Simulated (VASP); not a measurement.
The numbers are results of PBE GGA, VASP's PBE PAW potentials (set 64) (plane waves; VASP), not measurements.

The input files of a VASP run:

POSCAR:
```
SrHfO3
1
    4.1412100000     0.0000000000     0.0000000000
    0.0000000000     4.1412100000     0.0000000000
    0.0000000000     0.0000000000     4.1412100000
Sr Hf O
1 1 3
Direct
  0.5000000000   0.5000000000   0.5000000000
  0.0000000000   0.0000000000   0.0000000000
  0.0000000000   0.5000000000   0.0000000000
  0.5000000000   0.0000000000   0.0000000000
  0.0000000000   0.0000000000   0.5000000000
```

**KPOINTS**
```
Automatic
0
G
 5 5 5
```

INCAR:
```
ALGO = Normal
EDIFF = 1E-6
EDIFFG = -0.02
ENCUT = 500
GGA = PE
IBRION = 2
ISIF = 3
ISMEAR = 0
LASPH = T
LCHARG = F
LMAXMIX = 6
LREAL = F
LWAVE = F
NELM = 100
NSW = 60
PREC = Accurate
SIGMA = 0.05
SYSTEM = SrHfO3
```

POTCAR, in this order: Sr_sv Hf_pv O (PBE.64 set). Program: vasp_std.

Output

OSZICAR:
```
       N       E                     dE             d eps       ncg     rms          rms(c)
DAV:   1     0.233396424650E+03    0.23340E+03   -0.20743E+04   460   0.155E+03
DAV:   2    -0.370130323821E+02   -0.27041E+03   -0.26381E+03   612   0.361E+02
DAV:   3    -0.499062163057E+02   -0.12893E+02   -0.12873E+02   631   0.783E+01
DAV:   4    -0.501853260160E+02   -0.27911E+00   -0.27889E+00   737   0.899E+00
DAV:   5    -0.501879426687E+02   -0.26167E-02   -0.26165E-02   583   0.712E-01    0.635E+01
DAV:   6    -0.433524511495E+02    0.68355E+01   -0.41902E+01   537   0.361E+01    0.552E+01
DAV:   7    -0.432866921769E+02    0.65759E-01   -0.24084E+00   602   0.986E+00    0.338E+01
DAV:   8    -0.432816098817E+02    0.50823E-02   -0.31422E-01   613   0.469E+00    0.567E+00
DAV:   9    -0.432668926553E+02    0.14717E-01   -0.12898E-01   586   0.217E+00    0.159E+00
DAV:  10    -0.432667319499E+02    0.16071E-03   -0.96299E-03   620   0.646E-01    0.117E-01
DAV:  11    -0.432667982575E+02   -0.66308E-04   -0.35393E-04   617   0.133E-01    0.653E-02
DAV:  12    -0.432668372441E+02   -0.38987E-04   -0.11730E-04   705   0.792E-02    0.811E-02
DAV:  13    -0.432668421482E+02   -0.49041E-05   -0.14601E-05   604   0.261E-02    0.132E-02
DAV:  14    -0.432668410192E+02    0.11291E-05   -0.60948E-06   570   0.177E-02    0.295E-02
DAV:  15    -0.432668408262E+02    0.19292E-06   -0.97726E-07   419   0.671E-03
   1 F= -.43266841E+02 E0= -.43266841E+02  d E =-.432668E+02
       N       E                     dE             d eps       ncg     rms          rms(c)
DAV:   1    -0.432717205577E+02   -0.48795E-02   -0.12270E-01   503   0.274E+00    0.120E+00
DAV:   2    -0.432675683809E+02    0.41522E-02   -0.22111E-02   516   0.940E-01    0.268E-01
DAV:   3    -0.432669079954E+02    0.66039E-03   -0.12117E-03   674   0.286E-01    0.201E-01
DAV:   4    -0.432667740309E+02    0.13396E-03   -0.70691E-04   671   0.168E-01    0.173E-01
DAV:   5    -0.432667910675E+02   -0.17037E-04   -0.50217E-05   674   0.354E-02    0.108E-01
DAV:   6    -0.432668048280E+02   -0.13760E-04   -0.32435E-05   754   0.296E-02    0.105E-02
DAV:   7    -0.432668058480E+02   -0.10200E-05   -0.33863E-06   492   0.111E-02    0.346E-03
DAV:   8    -0.432668060140E+02   -0.16602E-06   -0.39124E-07   335   0.456E-03
   2 F= -.43266806E+02 E0= -.43266806E+02  d E =0.348122E-04
       N       E                     dE             d eps       ncg     rms          rms(c)
DAV:   1    -0.432683620690E+02   -0.15562E-02   -0.33142E-02   489   0.142E+00    0.622E-01
DAV:   2    -0.432672448361E+02    0.11172E-02   -0.59806E-03   530   0.489E-01    0.140E-01
DAV:   3    -0.432670686651E+02    0.17617E-03   -0.32822E-04   674   0.149E-01    0.106E-01
DAV:   4    -0.432670306636E+02    0.38002E-04   -0.18860E-04   685   0.867E-02    0.904E-02
DAV:   5    -0.432670319673E+02   -0.13038E-05   -0.13546E-05   658   0.181E-02    0.551E-02
DAV:   6    -0.432670306928E+02    0.12745E-05   -0.90046E-06   730   0.154E-02    0.531E-03
DAV:   7    -0.432670302718E+02    0.42102E-06   -0.97558E-07   379   0.592E-03
   3 F= -.43267030E+02 E0= -.43267030E+02  d E =-.189446E-03
```

**OUTCAR**
```
------------------------ aborting loop because EDIFF is reached ----------------------------------------
  FORCE on cell =-STRESS in cart. coord.  units (eV):
  Direction    XX          YY          ZZ          XY          YZ          ZX
  --------------------------------------------------------------------------------------
  Total        0.0071007      0.0071007      0.0071007      0.0000000      0.0000000     -0.0000000
  in kB        0.1605544      0.1605544      0.1605544      0.0000000      0.0000000     -0.0000000
  external PRESSURE =       0.1605544 kB  Pullay stress =       0.0000000 kB
  volume of cell :       70.86
      direct lattice vectors                 reciprocal lattice vectors
     4.138060422  0.000000000  0.000000000     0.241659110  0.000000000  0.000000000
    -0.000000000  4.138060422  0.000000000    -0.000000000  0.241659110 -0.000000000
    -0.000000000  0.000000000  4.138060422     0.000000000 -0.000000000  0.241659110
 POSITION                                       TOTAL-FORCE (eV/Angst)
 -----------------------------------------------------------------------------------
      2.06903      2.06903      2.06903         0.000000      0.000000      0.000000
      0.00000      0.00000      0.00000         0.000000     -0.000000      0.000000
     -0.00000      2.06903      0.00000        -0.000000     -0.000000      0.000000
      2.06903      0.00000      0.00000        -0.000000     -0.000000      0.000000
     -0.00000      0.00000      2.06903        -0.000000      0.000000      0.000000
 -----------------------------------------------------------------------------------
    total drift:                                0.000000     -0.000000      0.000000
  FREE ENERGIE OF THE ION-ELECTRON SYSTEM (eV)
  ---------------------------------------------------
  free  energy   TOTEN  =       -43.2670302718 eV

  energy  without entropy=      -43.2670302718  energy(sigma->0) =      -43.26703027

 reached required accuracy - stopping structural energy minimisation
```
(Selected blocks of OUTCAR.)

### CONTCAR
```
SrHfO3
   1.00000000000000
     4.1380604218403203    0.0000000000000000    0.0000000000000000
    -0.0000000000000000    4.1380604218403203    0.0000000000000000
    -0.0000000000000000    0.0000000000000000    4.1380604218403203
  Sr              Hf              O
     1     1     3
Direct
     0.5000000000000000    0.5000000000000000    0.5000000000000000
     0.0000000000000000    0.0000000000000000    0.0000000000000000
     0.0000000000000000    0.5000000000000000    0.0000000000000000
     0.5000000000000000    0.0000000000000000    0.0000000000000000
     0.0000000000000000    0.0000000000000000    0.5000000000000000
```

The structure comes from a computed database's SrHfO3 entry (Pm-3m); how it stands against other phases isn't given here. This run relaxes it. Symmetry was kept, so distortions that lower it aren't found. The start is the result of an earlier pass.
